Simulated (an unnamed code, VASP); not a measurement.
## V2CF2: VASP beside the unnamed code

Wanted: the spread between two codes on one cell, functional and k mesh. The cell is taken from a series of runs on this material, whose earlier steps may have relaxed, scaled, displaced or heated it; both programs get it as it stands.

Main program and level: unnamed code; plane waves, with VASP 6.6.1 beside it; PBE.

## 1. The starting structure

The cell holds 5 atoms: 1 C, 2 V and 2 F. Cell: a = 2.986 Å, b = 2.986 Å, c = 33.200 Å, α = 90.0°, β = 90.0°, γ = 120.0°. Vacuum lies along c.

## 2. The unnamed code: zone-centre phonons, PBE

The unnamed code runs on its default PAW (the set named soft_2) files.

Second derivatives magnify differences that forces hide, and they need a tight electronic threshold.

Contents of input.yaml:

```yaml
crystal:
  lattice:
    - [2.9855046023, 0.0, 0.0]
    - [-1.4927523011, 2.5855228287, 0.0]
    - [0.0, 0.0, 33.2]
  atoms:
    - { symbol: C, position: [0.0, 0.0, 0.3012048193] }
    - { symbol: V, position: [0.3333333333, 0.6666666667, 0.3319185893] }
    - { symbol: V, position: [0.6666666667, 0.3333333333, 0.2704910493] }
    - { symbol: F, position: [0.6666666667, 0.3333333333, 0.3705066808] }
    - { symbol: F, position: [0.3333333333, 0.6666666667, 0.2319029577] }
  periodic: [true, true, false]
kpoints:
  mp_grid: { grid: [18, 18, 1] }
hamiltonian:
  xc: pbe
scf:
  occupations: { method: methfessel_paxton, width: 0.15 }
output:
  eigenvalues: true
phonons:
  method: dfpt
```

Run with:

```sh
$ dft run input.yaml --threads 8 --pin off --max-ram 14336MiB --backend cpu --events-out ev --progress --plain --runs-dir out
```

Numbers of over 12 decimals in the logs are rounded to 6 here.

Output:

```text
Warning: crystal.symmetry: narrowed to the stabiliser of the run's FFT grids — unitary ops 12 → 6. A phonons.method: dfpt run fills in the rows of the dynamical matrix that it does not solve by its symmetry operations, which is exact only for operations that map its FFT grids onto themselves: filled in by any other, the frequencies could depend on the order in which like atoms are typed, or, by more than the grids' own error, on where the crystal sits among the grids' points. Excluded: 6 operations. The run can therefore solve more perturbations, solve them on more k-points, or both, and cost more. [rest of the remark cut]
Engine: dft, aarch64-unknown-linux-gnu
Pseudopotentials: kind: paw
Pseudopotential: C, paw, valence charge 4, recommended cutoff 420 eV (normal), C.paw
Pseudopotential: V, paw, valence charge 13, recommended cutoff 420 eV (normal), V.paw
Pseudopotential: F, paw, valence charge 7, recommended cutoff 420 eV (normal), F.paw
Functional definition: PBE
  parameter kappa = 0.804
  parameter beta = 0.066725
  exchange = pbe_x(kappa = kappa, mu = beta*pi^2/3)
  correlation = pbe_c(beta = beta)
Crystal: 5 atoms, lattice volume = 256.274 Å³
Basis set: ecut = 420 eV, 4851 PW (Γ), exchange–correlation on 40×40×450 points (8 copies of the dense FFT grid, shifted against one another)
Bands: 27, of which v1, the nominal top of the filled ones, is band 22 counted from 1 (21 counted from 0)
Symmetry: 12 space group operations
k-points: 91 of 324 (irreducible under 2 space group operations, time reversal used)
Non-local potential: C, projectors of the file, l = 0: 2, l = 1: 2, l = 2: 1
Non-local potential: V, projectors of the file, l = 0: 3, l = 1: 2, l = 2: 3, l = 3: 1
Non-local potential: F, projectors of the file, l = 0: 2, l = 1: 2, l = 2: 1
PAW form: soft (Blöchl's): semilocal exchange-correlation on the pseudo side does not see the compensation charge
PAW one-centre angular grid: C, 110 points (default); XC on 64 Gauss nodes
PAW one-centre angular grid: V, 590 points (default); XC on 64 Gauss nodes
PAW one-centre angular grid: F, 110 points (default); XC on 64 Gauss nodes
Initial density: superposition of atomic densities (neutral atoms: chi_scale 0, normalization atom), corrected by the library's trained network
Initial wavefunctions: pseudopotential atomic-orbital guess
Functional: x = pbe(κ = 0.804, μ = 0.219515), c = pbe(β = 0.066725)
SCF iter   1: F=—  HF=-7695.300609 eV  |F-HF|=—  |Δ(HF+E_count)|=         —  Δρ=4.53e-3  dr2=3.42e-2  ethr=1.77e-3  ⟨swp⟩=11.9  Hψ=38313  notcnv=0
automatic band count: the SCF goes on with 32 bands, as 27 were too few: they end inside the smearing window of the response
preconditioner: auto → LDOS  [metal: Δε(μ)=0.052 eV  Ē_g=11.472 eV  σ=0.150 eV  W_gap=0.28  n_scr=20 (ndim 8)  ℏωp=12.3 eV  f_vac=0.785  D(μ)=2.13/eV (n_scr^D=12)  β→1.0]
SCF iter   2: F=—  HF=-7695.302208 eV  |F-HF|=—  |Δ(HF+E_count)|=   1.60e-3  S|Δr|=    0.00e0  Δρ=3.08e-3  dr2=2.60e-2  ethr=7.78e-5  ⟨swp⟩=3.9  Hψ=8110  notcnv=0  defer=208
SCF iter   3: F=—  HF=-7695.296115 eV  |F-HF|=—  |Δ(HF+E_count)|=   6.09e-3  S|Δr|=    0.00e0  Δρ=9.39e-4  dr2=2.83e-3  ethr=5.91e-5  ⟨swp⟩=2.4  Hψ=4587  notcnv=0  defer=208
SCF iter   4: F=—  HF=-7695.295612 eV  |F-HF|=—  |Δ(HF+E_count)|=   5.04e-4  S|Δr|=    0.00e0  Δρ=1.77e-4  dr2=2.95e-5  ethr=6.43e-6  ⟨swp⟩=3.2  Hψ=4734  notcnv=0  defer=208
SCF iter   5: F=—  HF=-7695.295603 eV  |F-HF|=—  |Δ(HF+E_count)|=   8.62e-6  S|Δr|=    0.00e0  Δρ=3.29e-5  dr2=1.18e-6  ethr=6.72e-8  ⟨swp⟩=4.1  Hψ=6728  notcnv=0  defer=208
SCF iter   6: F=—  HF=-7695.295598 eV  |F-HF|=—  |Δ(HF+E_count)|=   4.75e-6  S|Δr|=    0.00e0  Δρ=5.64e-6  dr2=3.34e-8  ethr=2.67e-9  ⟨swp⟩=3.6  Hψ=6175  notcnv=0  defer=188
SCF iter   7: F=—  HF=-7695.295599 eV  |F-HF|=—  |Δ(HF+E_count)|=   4.47e-7  S|Δr|=    0.00e0  Δρ=1.11e-6  dr2=1.92e-9  ethr=7.60e-11  ⟨swp⟩=3.5  Hψ=6135  notcnv=0  defer=188
SCF iter   8: F=—  HF=-7695.295599 eV  |F-HF|=—  |Δ(HF+E_count)|=   4.77e-8  S|Δr|=    0.00e0  Δρ=2.30e-7  dr2=9.24e-11  ethr=4.37e-12  ⟨swp⟩=3.7  Hψ=6204  notcnv=0  defer=188
SCF iter   9: F=-7695.295599 eV  HF=-7695.295599 eV  |F-HF|=4.50e-10  |Δ(HF+E_count)|=   4.15e-9  S|Δr|=    0.00e0  Δρ=8.01e-8  dr2=9.39e-12  ethr=1.00e-12  ⟨swp⟩=24.9  Hψ=23971  notcnv=0
SCF 1 converged in 9 iterations: F = -7695.295599 eV  dr2 = 9.39e-12
  greatest PAW one-centre occupation: 1.000 electrons in one spin orbital (limit 2), on the V atom at site 2 (counted from 0), in its partial waves of l = 0
DFPT response loops at Γ: preconditioner auto → none (partly filled bands, converged f_vac=0.786); β = 0.50; Broyden in place of MSR1
SCF converged after 9 iterations
Stability not checked: this state was not tested for a lower state beside it, because cold or Methfessel-Paxton smearing, or corrected tetrahedra, fill the levels in a way that the test cannot read (fill_not_monotonic; see scf.lower_state_search)
Free energy (F): -7695.295599 eV
Harris-Foulkes:  -7695.295599 eV  (|F-HF|=4.50e-10)
Internal energy: -7695.294877 eV  (E = F + TS)
E sigma→0 (E₀):  -7695.295418 eV
Entropy (-TS):   -0.000722 eV (-0.144 meV/atom)
Fermi energy:    -5.331581 eV
--- Per-component energies (eV) ---
  E_band       = -1198.608053
  E_kinetic    = 1177.092783
  E_local      = -150377.204968  (includes V_loc(G=0)·N_el)
  E_nonlocal   = 80.920309
  E_hartree    = 74524.692088
  E_xc         = -469.723304
  E_vxc        = -596.468856  (∫ρ·V_xc dr)
  E_paw        = -2724.447453  (= ΣΔE_a)
  E_vpaw       = -532.336095  (= ΣTr[D̂ρ^β])
  E_aug_tail   = 0.004554  (compensation charges beyond the density's cutoff)
  E_ewald      = 70093.371115
  E_smearing   = -0.000722  (= −TS)
  E_closure    = -0.000000  (closes the sum)
  Σ components = -7695.295599   (vs F -7695.295599, Δ=0.00e0)
--- Band table (eV; the first three rows and the last of 91) ---
  k-point 0: bands = [... 18 lower, -9.0225, -9.0225, -6.6432, -6.6432, -5.7881, -4.7748, -4.7748, -4.5208, ... 6 higher]
  k-point 1: bands = [... 18 lower, -9.1362, -9.0577, -6.6711, -6.5864, -5.7783, -4.7997, -4.7661, -4.5264, ... 6 higher]
  k-point 2: bands = [... 18 lower, -9.4204, -9.1461, -6.7741, -6.4285, -5.7331, -4.8467, -4.7384, -4.5319, ... 6 higher]
  k-point 90: bands = [... 18 lower, -10.1910, -9.4483, -6.5711, -6.0880, -4.7350, -4.5371, -4.2824, -4.0020, ... 6 higher]
  ° read free of the cell's end (the report's vacuum.weakly_bound_levels)
--- Phonons (Γ-DFPT): 10 representative perturbations + reference, on 91 of 324 k-points (Σ response iterations 52) ---
  ASR residual: 1.155e-4 → 0.000e0 eV/Å²; symmetrization residual: 1.028e-5 eV/Å²
  The last average, over the group as it would stand without the narrowing to the FFT grids, took up to 1.199e-6 eV/Å² of the zone centre's force constants
  ASR residual per site (eV/Å²): 5.57e-5 3.25e-5 3.13e-5 1.15e-4 1.14e-4
  Γ frequencies (cm⁻¹): 0.00 0.00 0.00 197.52 197.52 220.01 220.01 273.57 273.57 291.64 453.42 525.14 633.97 758.22 758.22
  non-analytic LO–TO correction: not included (Born effective charges unavailable; polar crystals: no LO–TO splitting at Γ)
```

It took 1.8 min on 8 threads of Arm Neoverse V2, shared host; peak memory 2.5 GiB.

The column dr2 measures how far the density is from self-consistency, as an energy; F and HF (Harris–Foulkes) agree once it is small.

## 3. VASP: zone-centre phonons, PBE

The same cell, functional, mesh and smearing now go to VASP, with its own data sets.

Lines of VASP's logs that name or quote its potential files are left out.

Contents of INCAR:

```
SYSTEM = V2CF2
PREC = Accurate
ENCUT = 600
EDIFF = 1E-08
NELM = 120
ISMEAR = 1
SIGMA = 0.15
LREAL = .FALSE.
ALGO = Normal
GGA = PE
NBANDS = 28
LASPH = .TRUE.
LORBIT = 11
LWAVE = .FALSE.
LCHARG = .FALSE.
ISIF = 2
IBRION = 8
GGA_COMPAT = .FALSE.
NELMDL = -8
KPAR = 2
```

Contents of POSCAR:

```
V2CF2
1.0
    2.9855046023      0.0000000000      0.0000000000
   -1.4927523011      2.5855228287      0.0000000000
    0.0000000000      0.0000000000     33.2000000000
C V F
1 2 2
Direct
    0.0000000000      0.0000000000      0.3012048193
    0.3333333333      0.6666666667      0.3319185893
    0.6666666667      0.3333333333      0.2704910493
    0.6666666667      0.3333333333      0.3705066808
    0.3333333333      0.6666666667      0.2319029577
```

Contents of KPOINTS:

```
Automatic mesh
0
Gamma
18 18 1
0 0 0
```

The projector-augmented-wave data sets are C, V_sv and F (PBE family, release 64).

Run with:

```sh
$ mpirun -np 2 vasp_std
```

Output:

```text
[banner, memory and clock lines left out]
running    2 mpi-ranks, on    1 nodes
 distrk:  each k-point on    1 cores,    2 groups
 distr:  one band on    1 cores,    1 groups

 POSCAR found type information on POSCAR C V F
 POSCAR found :  3 types and       5 ions
 LDA part: xc-table for (Slater+PW92), standard interpolation
 POSCAR, INCAR and KPOINTS ok, starting setup
 FFT: planning ... GRIDC
 FFT: planning ... GRID_SOFT
 FFT: planning ... GRID
 WAVECAR not read
 entering main loop
       N       E                     dE             d eps       ncg     rms          rms(c)
DAV:   1     0.511905931500E+03    0.51191E+03   -0.25993E+04  2736   0.145E+03
DAV:   2     0.684711582894E+01   -0.50506E+03   -0.49191E+03  2516   0.408E+02
DAV:   3    -0.483601118976E+02   -0.55207E+02   -0.54539E+02  2392   0.132E+02
DAV:   4    -0.499256626289E+02   -0.15656E+01   -0.15595E+01  2472   0.228E+01
DAV:   5    -0.499561888594E+02   -0.30526E-01   -0.30496E-01  2572   0.312E+00
DAV:   6    -0.499567214891E+02   -0.53263E-03   -0.53244E-03  2812   0.435E-01
DAV:   7    -0.499567369797E+02   -0.15491E-04   -0.15490E-04  2572   0.566E-02
DAV:   8    -0.499567374641E+02   -0.48442E-06   -0.48419E-06  2868   0.106E-02    0.404E+01
DAV:   9    -0.402277136664E+02    0.97290E+01   -0.92277E+01  2488   0.694E+01    0.895E+00
DAV:  10    -0.394150931058E+02    0.81262E+00   -0.12795E+01  2552   0.350E+01    0.939E+00
DAV:  11    -0.391903484846E+02    0.22474E+00   -0.11524E+00  2332   0.913E+00    0.453E-01
DAV:  12    -0.391909665947E+02   -0.61811E-03   -0.57986E-02  2264   0.190E+00    0.396E-01
DAV:  13    -0.391891882480E+02    0.17783E-02   -0.34518E-03  2524   0.511E-01    0.215E-01
DAV:  14    -0.391876035136E+02    0.15847E-02   -0.25791E-03  2324   0.374E-01    0.131E-01
[...]
DAV:  23    -0.391880759000E+02   -0.20845E-04   -0.92240E-07  2336   0.419E-03    0.669E-04
DAV:  24    -0.391880830578E+02   -0.71578E-05   -0.21555E-07  2136   0.161E-03    0.224E-04
DAV:  25    -0.391880840040E+02   -0.94612E-06   -0.89734E-09  1648   0.630E-04    0.131E-04
DAV:  26    -0.391880853885E+02   -0.13845E-05   -0.28576E-08  1816   0.462E-04    0.670E-05
DAV:  27    -0.391880854986E+02   -0.11016E-06   -0.96606E-10  1388   0.242E-04    0.808E-05
DAV:  28    -0.391880855897E+02   -0.91045E-07   -0.28967E-10  1300   0.124E-04    0.216E-05
DAV:  29    -0.391880856045E+02   -0.14784E-07    0.24581E-10  1184   0.655E-05    0.151E-05
DAV:  30    -0.391880856117E+02   -0.72587E-08    0.31069E-10  1048   0.575E-05
   1 F= -.39188086E+02 E0= -.39187840E+02  d E =-.737146E-03
 Linear response reoptimize wavefunctions to high precision
DAV:   1    -0.391880856188E+02   -0.71223E-08    0.35027E-10  1124   0.390E-05
DAV:   2    -0.391880856189E+02   -0.72760E-11    0.38900E-10  1048   0.148E-05
 Linear response DOF=           6
 Linear response progress:
  Degree of freedom:   1/  6
       N       E                     dE             d eps       ncg     rms          rms(c)
RMM:   1    -0.130022393383E+00   -0.13002E+00   -0.14814E-03 10801   0.199E+00
RMM:   2    -0.120015210988E+00    0.10007E-01   -0.14854E-02  7680   0.551E-01    0.294E-01
RMM:   3    -0.120448808901E+00   -0.43360E-03   -0.21262E-03  8199   0.203E-01    0.156E-01
RMM:   4    -0.121639397364E+00   -0.11906E-02   -0.11365E-03  8574   0.157E-01    0.279E-02
RMM:   5    -0.121581663701E+00    0.57734E-04   -0.69750E-05  8756   0.427E-02    0.833E-03
RMM:   6    -0.121594718675E+00   -0.13055E-04   -0.92821E-06  9237   0.126E-02    0.286E-03
RMM:   7    -0.121576442209E+00    0.18276E-04   -0.10520E-06  9085   0.524E-03    0.731E-04
RMM:   8    -0.121584572205E+00   -0.81300E-05   -0.15928E-07  9371   0.167E-03    0.228E-04
RMM:   9    -0.121585920393E+00   -0.13482E-05   -0.10245E-08  9267   0.533E-04    0.103E-04
RMM:  10    -0.121586724111E+00   -0.80372E-06   -0.30163E-08  9498   0.219E-04    0.247E-05
RMM:  11    -0.121586928472E+00   -0.20436E-06   -0.26817E-09  9749   0.791E-05    0.917E-06
RMM:  12    -0.121586936730E+00   -0.82575E-08   -0.85000E-09  9408   0.311E-05    0.220E-06
 first order change of Fermi-energy   0.13358E-02
 force on displaced ion       1 direction 1 : -23.231   0.000   0.000
 Linear response progress:
  Degree of freedom:   2/  6
       N       E                     dE             d eps       ncg     rms          rms(c)
RMM:   1    -0.153766633669E+00   -0.15377E+00    0.23649E-02  5035   0.181E+00
RMM:   2    -0.146279036374E+00    0.74876E-02   -0.16377E-02  3100   0.628E-01    0.629E-01
RMM:   3    -0.227749483740E+00   -0.81470E-01   -0.57810E-02  4215   0.130E+00    0.357E+00
RMM:   4    -0.150355133467E+00    0.77394E-01   -0.36530E-02  3732   0.992E-01    0.789E-01
RMM:   5    -0.146033716238E+00    0.43214E-02   -0.52843E-03  3310   0.454E-01    0.336E-02
RMM:   6    -0.145995551109E+00    0.38165E-04   -0.78569E-04  3598   0.111E-01    0.537E-02
RMM:   7    -0.146007532282E+00   -0.11981E-04   -0.32544E-05  3378   0.326E-02    0.242E-02
RMM:   8    -0.145961415278E+00    0.46117E-04   -0.15673E-05  2913   0.273E-02    0.275E-03
RMM:   9    -0.145970428236E+00   -0.90130E-05   -0.19322E-06  3775   0.673E-03    0.118E-03
RMM:  10    -0.145969240430E+00    0.11878E-05   -0.11879E-07  3512   0.166E-03    0.634E-04
RMM:  11    -0.145969855454E+00   -0.61502E-06   -0.25012E-08  3479   0.683E-04    0.249E-04
[...]
RMM:  11    -0.956092888394E+00    0.58648E-06   -0.15928E-06 19078   0.503E-04    0.157E-04
RMM:  12    -0.956092570316E+00    0.31808E-06   -0.93918E-07 17233   0.245E-04    0.204E-05
RMM:  13    -0.956092551348E+00    0.18968E-07   -0.59120E-07 18605   0.134E-04    0.159E-05
RMM:  14    -0.956092515456E+00    0.35892E-07   -0.26748E-07 18988   0.798E-05    0.675E-06
RMM:  15    -0.956092459031E+00    0.56425E-07   -0.22319E-07 17096   0.565E-05    0.247E-06
RMM:  16    -0.956092481246E+00   -0.22216E-07   -0.84702E-08 17165   0.354E-05    0.329E-06
RMM:  17    -0.956092494109E+00   -0.12862E-07   -0.65032E-08 16912   0.256E-05    0.224E-06
RMM:  18    -0.956092511539E+00   -0.17430E-07   -0.23962E-08 16079   0.196E-05    0.383E-07
RMM:  19    -0.956092513318E+00   -0.17795E-08   -0.15933E-08 12198   0.134E-05    0.723E-07
 first order change of Fermi-energy  -0.16656E-03
 force on displaced ion       2 direction 1 : -12.855  -0.000  -0.001
 Linear response progress:
  Degree of freedom:   4/  6
       N       E                     dE             d eps       ncg     rms          rms(c)
RMM:   1    -0.128681801967E+01   -0.12868E+01   -0.19522E+01  2081   0.684E+01
RMM:   2    -0.115592517418E+01    0.13089E+00   -0.29825E-01  2875   0.452E+00    0.322E-01
RMM:   3    -0.115968100579E+01   -0.37558E-02   -0.28823E-02  3321   0.113E+00    0.166E-01
RMM:   4    -0.115856145405E+01    0.11196E-02   -0.31814E-03  3733   0.309E-01    0.135E-01
RMM:   5    -0.115903690365E+01   -0.47545E-03   -0.84475E-04  3237   0.184E-01    0.333E-01
RMM:   6    -0.115805688367E+01    0.98002E-03    0.14406E-04  3126   0.125E-01    0.207E-02
RMM:   7    -0.115811476107E+01   -0.57877E-04   -0.31811E-05  3981   0.436E-02    0.923E-03
RMM:   8    -0.115815403464E+01   -0.39274E-04   -0.29099E-05  3566   0.148E-02    0.487E-03
RMM:   9    -0.115820614219E+01   -0.52108E-04   -0.47134E-05  3755   0.668E-03    0.244E-03
RMM:  10    -0.115824071980E+01   -0.34578E-04   -0.48485E-05  3651   0.433E-03    0.111E-03
RMM:  11    -0.115825647574E+01   -0.15756E-04   -0.42780E-05  3385   0.310E-03    0.675E-04
RMM:  12    -0.115825955679E+01   -0.30811E-05   -0.38272E-05  3475   0.268E-03    0.536E-04
RMM:  13    -0.115826030740E+01   -0.75060E-06   -0.24303E-05  3527   0.221E-03    0.324E-04
RMM:  14    -0.115826193747E+01   -0.16301E-05   -0.68958E-06  3461   0.909E-04    0.135E-04
RMM:  15    -0.115826366537E+01   -0.17279E-05   -0.20461E-06  3431   0.447E-04    0.152E-04
RMM:  16    -0.115826400643E+01   -0.34105E-06   -0.10793E-06  3402   0.425E-04    0.733E-05
RMM:  17    -0.115826398173E+01    0.24698E-07   -0.20234E-07  3699   0.187E-04    0.295E-05
RMM:  18    -0.115826397543E+01    0.62945E-08   -0.20604E-08  3666   0.157E-04    0.123E-05
 first order change of Fermi-energy   0.48510E+01
 force on displaced ion       2 direction 3 :   0.000   0.000 -26.505
 Linear response progress:
  Degree of freedom:   5/  6
       N       E                     dE             d eps       ncg     rms          rms(c)
RMM:   1    -0.530073591285E+00   -0.53007E+00    0.64990E-01 18549   0.352E+00
RMM:   2    -0.520548379583E+00    0.95252E-02   -0.20206E-02 13538   0.762E-01    0.127E-01
RMM:   3    -0.522061962711E+00   -0.15136E-02   -0.36545E-03 16512   0.210E-01    0.719E-02
RMM:   4    -0.523294483567E+00   -0.12325E-02   -0.34969E-04 16091   0.813E-02    0.229E-02
RMM:   5    -0.523731208516E+00   -0.43672E-03   -0.50581E-05 16274   0.318E-02    0.608E-03
RMM:   6    -0.523659615865E+00    0.71593E-04   -0.64997E-06 14882   0.130E-02    0.138E-02
RMM:   7    -0.523650274999E+00    0.93409E-05   -0.11837E-06 13694   0.709E-03    0.800E-04
RMM:   8    -0.523660200691E+00   -0.99257E-05   -0.14518E-07 17518   0.254E-03    0.451E-04
RMM:   9    -0.523661416431E+00   -0.12157E-05    0.13273E-09 15724   0.716E-04    0.209E-04
RMM:  10    -0.523662007291E+00   -0.59086E-06    0.59951E-08 17034   0.311E-04    0.347E-05
RMM:  11    -0.523662277757E+00   -0.27047E-06    0.25600E-08 17589   0.117E-04    0.127E-05
RMM:  12    -0.523662353781E+00   -0.76024E-07    0.16069E-08 17349   0.419E-05    0.795E-06
RMM:  13    -0.523662361523E+00   -0.77418E-08    0.36242E-09 16500   0.173E-05    0.364E-06
 first order change of Fermi-energy   0.84932E-04
 force on displaced ion       4 direction 1 :  -2.983   0.001  -0.000
 Linear response progress:
  Degree of freedom:   6/  6
       N       E                     dE             d eps       ncg     rms          rms(c)
RMM:   1    -0.588919450581E+00   -0.58892E+00    0.69416E-01  4037   0.358E+00
RMM:   2    -0.577220349512E+00    0.11699E-01   -0.16820E-02  2968   0.733E-01    0.227E-01
RMM:   3    -0.580461035657E+00   -0.32407E-02   -0.34830E-03  2994   0.335E-01    0.611E-01
RMM:   4    -0.578385856421E+00    0.20752E-02   -0.17179E-03  3078   0.282E-01    0.227E-01
RMM:   5    -0.578967707619E+00   -0.58185E-03   -0.89138E-04  3166   0.130E-01    0.640E-02
RMM:   6    -0.578863118778E+00    0.10459E-03   -0.91283E-05  3487   0.464E-02    0.350E-02
RMM:   7    -0.578683493358E+00    0.17963E-03   -0.78705E-06  3208   0.207E-02    0.129E-02
RMM:   8    -0.578594893937E+00    0.88599E-04    0.32243E-07  3171   0.126E-02    0.362E-03
RMM:   9    -0.578560861969E+00    0.34032E-04   -0.54432E-07  3776   0.433E-03    0.231E-03
RMM:  10    -0.578507962497E+00    0.52899E-04   -0.19095E-06  3148   0.488E-03    0.103E-03
RMM:  11    -0.578489003924E+00    0.18959E-04   -0.18327E-06  3263   0.278E-03    0.710E-04
RMM:  12    -0.578461312662E+00    0.27691E-04   -0.95999E-07  3281   0.313E-03    0.504E-04
RMM:  13    -0.578456053725E+00    0.52589E-05   -0.81088E-11  3202   0.130E-03    0.233E-04
RMM:  14    -0.578451252853E+00    0.48009E-05   -0.26465E-07  3447   0.114E-03    0.182E-04
RMM:  15    -0.578449116543E+00    0.21363E-05    0.26180E-07  3248   0.598E-04    0.125E-04
RMM:  16    -0.578448503932E+00    0.61261E-06   -0.75803E-08  3302   0.356E-04    0.546E-05
RMM:  17    -0.578448470728E+00    0.33205E-07   -0.22394E-08  3508   0.155E-04    0.255E-05
RMM:  18    -0.578448220030E+00    0.25070E-06   -0.12418E-08  3549   0.137E-04    0.225E-05
RMM:  19    -0.578447968637E+00    0.25139E-06    0.20234E-08  3464   0.107E-04    0.114E-05
RMM:  20    -0.578448002107E+00   -0.33470E-07   -0.16293E-08  3420   0.615E-05    0.536E-06
RMM:  21    -0.578448002417E+00   -0.30946E-09    0.15798E-08  3507   0.364E-05    0.176E-06
 first order change of Fermi-energy  -0.33045E+01
 force on displaced ion       4 direction 3 :  -0.000   0.000 -11.460
 Linear response finished
```

(Continued in part 2 of 2.)

[Lines on the potential files, build, host, timing and source positions are cut from VASP's logs without a mark.]

[Logs are printed without paths, hosts, clocks, repeated set-up lines and the standing remarks that a program may print on its own settings, such as how far it seeks lower states.]

[Hosts, paths, dates, database ids (printed as entryN), source tags and the programs' standing remarks are cut or masked in the printed files.]

[VASP runs that did not converge can be left out without a line of their own.]
